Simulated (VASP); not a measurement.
# TiAs (Pm-3m) in VASP: notebook, part 2 of 2

VASP 6.6.1.

## (3) Single point, PBE

INCAR

```
SYSTEM = TiAs
ALGO     = Normal         ! electronic algorithm
EDIFF    = 1E-6           ! SCF threshold, eV
ENCUT    = 500            ! plane-wave cutoff, eV
GGA      = PE             ! functional
GGA_COMPAT= .False.      
ISIF     = 2              ! what is computed and relaxed
ISMEAR   = -1             ! smearing method
LASPH    = .True.         ! aspherical terms in the spheres
LCHARG   = .True.         ! write CHGCAR
LELF     = .True.         ! ELF
LREAL    = .False.        ! projectors in reciprocal space
LVHAR    = .True.       
LWAVE    = .False.        ! write WAVECAR
NBANDS   = 16             ! bands
NELM     = 120            ! most SCF steps
PREC     = Accurate       ! precision mode
SIGMA    = 0.05           ! smearing width, eV
```

KPOINTS

```
k-points
0
Gamma
  8 8 8
  0 0 0
```

POSCAR

```
TiAs
1.0
    3.1946100000      0.0000000000      0.0000000000
    0.0000000000      3.1946100000      0.0000000000
    0.0000000000      0.0000000000      3.1946100000
Ti As
1 1
Direct
    0.5000000000      0.5000000000      0.5000000000
    0.0000000000      0.0000000000      0.0000000000
```

Potentials or basis: VASP PAW PBE potentials, release 64 (Ti_sv, As).

Command:

```console
cat potpaw_PBE.64/Ti_sv/POTCAR potpaw_PBE.64/As/POTCAR > POTCAR
mpirun -np 1 vasp_std > vasp.out
```

OUTCAR:

```text
SYSTEM = TiAs
   EDIFF = 1E-6
   ENCUT = 500
   GGA = PE
   ISIF = 2
   ISMEAR = -1
   LASPH = .True.
   LREAL = .False.
   NELM = 120
   PREC = Accurate

 ion  position               nearest neighbor table
   1  0.500  0.500  0.500-   2 2.77   2 2.77   2 2.77   2 2.77   2 2.77   2 2.77   2 2.77   2 2.77

   2  0.000  0.000  0.000-   1 2.77   1 2.77   1 2.77   1 2.77   1 2.77   1 2.77   1 2.77   1 2.77

  LATTYP: Found a simple cubic cell.
 ALAT       =     3.1946100000

  Lattice vectors:

 A1 = (   3.1946100000,   0.0000000000,   0.0000000000)
 A2 = (   0.0000000000,   3.1946100000,   0.0000000000)
 A3 = (   0.0000000000,   0.0000000000,   3.1946100000)

Analysis of symmetry for initial positions (statically):
=====================================================================
 Subroutine PRICEL returns:
 Original cell was already a primitive cell.

 Routine SETGRP: Setting up the symmetry group for a
 simple cubic supercell.

 Subroutine GETGRP returns: Found 48 space group operations
 (whereof 48 operations were pure point group operations)
 out of a pool of 48 trial point group operations.

The static configuration has the point symmetry O_h .

Analysis of symmetry for dynamics (positions and initial velocities):
=====================================================================
 Subroutine PRICEL returns:
 Original cell was already a primitive cell.

 Routine SETGRP: Setting up the symmetry group for a
 simple cubic supercell.

 Subroutine GETGRP returns: Found 48 space group operations
 (whereof 48 operations were pure point group operations)
 out of a pool of 48 trial point group operations.

The dynamic configuration has the point symmetry O_h .

 Subroutine INISYM returns: Found 48 space group operations
 (whereof 48 operations are pure point group operations),
 and found     1 'primitive' translations

----------------------------------------------------------------------------------------

                                     Primitive cell

  volume of cell :      32.6027

  direct lattice vectors                    reciprocal lattice vectors
     3.194610000  0.000000000  0.000000000     0.313027255  0.000000000  0.000000000
     0.000000000  3.194610000  0.000000000     0.000000000  0.313027255  0.000000000
     0.000000000  0.000000000  3.194610000     0.000000000  0.000000000  0.313027255

  length of vectors
     3.194610000  3.194610000  3.194610000     0.313027255  0.313027255  0.313027255

  position of ions in fractional coordinates (direct lattice)
     0.500000000  0.500000000  0.500000000
     0.000000000  0.000000000  0.000000000

  ion indices of the primitive-cell ions
   primitive index   ion index
                 1           1
                 2           2

----------------------------------------------------------------------------------------

 KPOINTS: k-points

Automatic generation of k-mesh.
 Grid dimensions read from file:
 generate k-points for:    8    8    8

 Generating k-lattice:

  Cartesian coordinates                     Fractional coordinates (reciprocal lattice)
     0.039128407  0.000000000  0.000000000     0.125000000  0.000000000  0.000000000
     0.000000000  0.039128407  0.000000000     0.000000000  0.125000000  0.000000000
     0.000000000  0.000000000  0.039128407     0.000000000  0.000000000  0.125000000

  Length of vectors
     0.039128407  0.039128407  0.039128407

  Shift w.r.t. Gamma in fractional coordinates (k-lattice)
     0.000000000  0.000000000  0.000000000

 Subroutine IBZKPT returns following result:
 ===========================================

 Found     35 irreducible k-points:

 Following reciprocal coordinates:
            Coordinates               Weight
  0.000000  0.000000  0.000000      1.000000
  0.125000  0.000000  0.000000      6.000000
  0.250000  0.000000  0.000000      6.000000
  0.375000  0.000000  0.000000      6.000000
  0.500000  0.000000  0.000000      3.000000
  0.125000  0.125000  0.000000     12.000000
[... 16 lines left out ...]
  0.375000  0.375000  0.125000     24.000000
  0.500000  0.375000  0.125000     24.000000
 [... further k-points ...]
   k-points           NKPTS =     35   k-points in BZ     NKDIM =     35   number of bands    NBANDS=     16
   number of dos      NEDOS =    301   number of ions     NIONS =      2
   total plane-waves  NPLWV =  13824
   dimension x,y,z NGX =    24 NGY =   24 NGZ =   24
   dimension x,y,z NGXF=    48 NGYF=   48 NGZF=   48
   ions per type =               1   1
   NGX,Y,Z   is equivalent  to a cutoff of  12.49, 12.49, 12.49 a.u.
   NGXF,Y,Z  is equivalent  to a cutoff of  24.98, 24.98, 24.98 a.u.
 SYSTEM =  TiAs
   PREC   = accura    normal or accurate (medium, high low for compatibility)
   ISTART =      0    job   : 0-new  1-cont  2-samecut
   ICHARG =      2    charge: 1-file 2-atom 10-const
   ISPIN  =      1    spin polarized calculation?
   LNONCOLLINEAR =      F non collinear calculations
   LSORBIT =      F    spin-orbit coupling
   LASPH  =      T    aspherical Exc in radial PAW
   ENCUT  =  500.0 eV  36.75 Ry    6.06 a.u.   5.82  5.82  5.82*2*pi/ulx,y,z
   NELM   =    120;   NELMIN=  2; NELMDL= -5     # of ELM steps
   EDIFF  = 0.1E-05   stopping-criterion for ELM
   LREAL  =      F    real-space projection
   EDIFFG = 0.1E-04   stopping-criterion for IOM
   NSW    =      0    number of steps for IOM
   IBRION =     -1    ionic relax: 0-MD 1-quasi-New 2-CG
   NFREE  =      0    steps in history (QN), initial steepest desc. (CG)
   ISIF   =      2    stress and relaxation
   ISYM   =      2    0-nonsym 1-usesym 2-fastsym
   POTIM  = 0.5000    time-step for ionic-motion
   TEBEG  =    0.0;   TEEND  =   0.0 temperature during run
   PSTRESS=    0.0 pullay stress
   NELECT =      17.0000    total number of electrons
   NUPDOWN=      -1.0000    fix difference up-down
   EMIN   =  10.00;   EMAX   =-10.00  energy-range for DOS
   EFERMI =   0.00;   METHOD = LEGACY
   ISMEAR =    -1;   SIGMA  =   0.05  broadening in eV -4-tet -1-fermi 0-gaus
   EFERMI_NEDOS =   21; number of points for ismear=-14 and -15
   IALGO  =     38    algorithm
   IMIX   =      4    mixing-type and parameters
     AMIX     =   0.40;   BMIX     =  1.00
     AMIX_MAG =   1.60;   BMIX_MAG =  1.00
  volume/ion in A,a.u.               =      16.30       110.01
  Fermi-wavevector in a.u.,A,eV,Ry     =   1.317670  2.490035 23.623169  1.736254
  Thomas-Fermi vector in A             =   2.447694
   LORBIT       =      0    0 simple, 1 ext, 2 COOP (PROOUT), +10 PAW based schemes
   GGA     = PE    functional components
   LHFCALC =     F    Hartree Fock is set to
   AEXX    =    0.0000 exact exchange contribution
   IVDW    =     0    specifies the selected vdW correction
   LEPSILON=     F    determine dielectric tensor
   LRPA    =     F    only Hartree local field effects (RPA)
 non-spin polarized calculation
  energy-cutoff  :      500.00
  volume of cell :       32.60
 maximum number of plane-waves:       852
 NGX is ok and might be reduce to    24
   NGX = 11   NGY = 11   NGZ = 11

 number of electron      16.9999996 magnetization

 Free energy of the ion-electron system (eV)
  ---------------------------------------------------
  ext. energy  EPLUGINS =         0.00000000
  ---------------------------------------------------
  free energy    TOTEN  =       -13.65757128 eV

  energy without entropy =      -13.63820543  energy(sigma->0) =      -13.64788835

 E-fermi :   8.5374     XC(G=0): -11.6049

 val. band max:        8.4778354669   @ k =   0.3750   0.2500   0.1250
 cond. band min:       8.5433596301   @ k =   0.5000   0.3750   0.1250
 fundamental gap:      0.0655241632
 Fermi energy:         8.5374366017

 k-point     1 :       0.0000    0.0000    0.0000
  band No.  band energies     occupation
      1     -48.3533      2.00000
      2     -24.5585      2.00000
      3     -24.5585      2.00000
      4     -24.5585      2.00000
      5      -4.7629      2.00000
      6       7.2804      2.00000
[... 8 lines left out ...]
     15      17.6733      0.00000
     16      17.6733      0.00000
[... 419 lines left out ...]
 k-point    24 :       0.5000    0.3750    0.1250
  band No.  band energies     occupation
      1     -48.3258      2.00000
      2     -24.6983      2.00000
      3     -24.6720      2.00000
      4     -24.5524      2.00000
      5      -1.8442      2.00000
      6       3.7036      2.00000
[... 8 lines left out ...]
     15      18.2390      0.00000
     16      18.3108      0.00000

 [... further k-points ...]

------------------------ aborting loop because EDIFF is reached ----------------------------------------

  FORCE on cell =-STRESS in cart. coord.  units (eV):
  Direction    XX          YY          ZZ          XY          YZ          ZX
  --------------------------------------------------------------------------------------
  -------------------------------------------------------------------------------------
  Total       -0.0079313     -0.0079313     -0.0079313     -0.0000000     -0.0000000      0.0000000
  in kB       -0.3897625     -0.3897625     -0.3897625     -0.0000000     -0.0000000      0.0000000
  external PRESSURE =      -0.3897625 kB  Pullay stress =       0.0000000 kB

 VOLUME and BASIS-vectors are now :
 -----------------------------------------------------------------------------
  energy-cutoff  :      500.00
  volume of cell :       32.60
      direct lattice vectors                 reciprocal lattice vectors
     3.194610000  0.000000000  0.000000000     0.313027255  0.000000000  0.000000000
     0.000000000  3.194610000  0.000000000     0.000000000  0.313027255  0.000000000
     0.000000000  0.000000000  3.194610000     0.000000000  0.000000000  0.313027255

 POSITION                                       TOTAL-FORCE (eV/Angst)
 -----------------------------------------------------------------------------------
      1.59730      1.59730      1.59730         0.000000      0.000000      0.000000
      0.00000      0.00000      0.00000         0.000000      0.000000      0.000000
 -----------------------------------------------------------------------------------
    total drift:                                0.000000      0.000000     -0.000000

  FREE ENERGIE OF THE ION-ELECTRON SYSTEM (eV)
  ---------------------------------------------------
  free  energy   TOTEN  =       -13.6575712794 eV

  energy  without entropy=      -13.6382054294  energy(sigma->0) =      -13.64788835
```

It took 23 s on 1 thread of Intel Xeon 8259CL, shared host; peak memory 0.15 GiB.

Results:

```yaml
Free_energy: -13.6576 eV
Pressure: 0.0 GPa
```
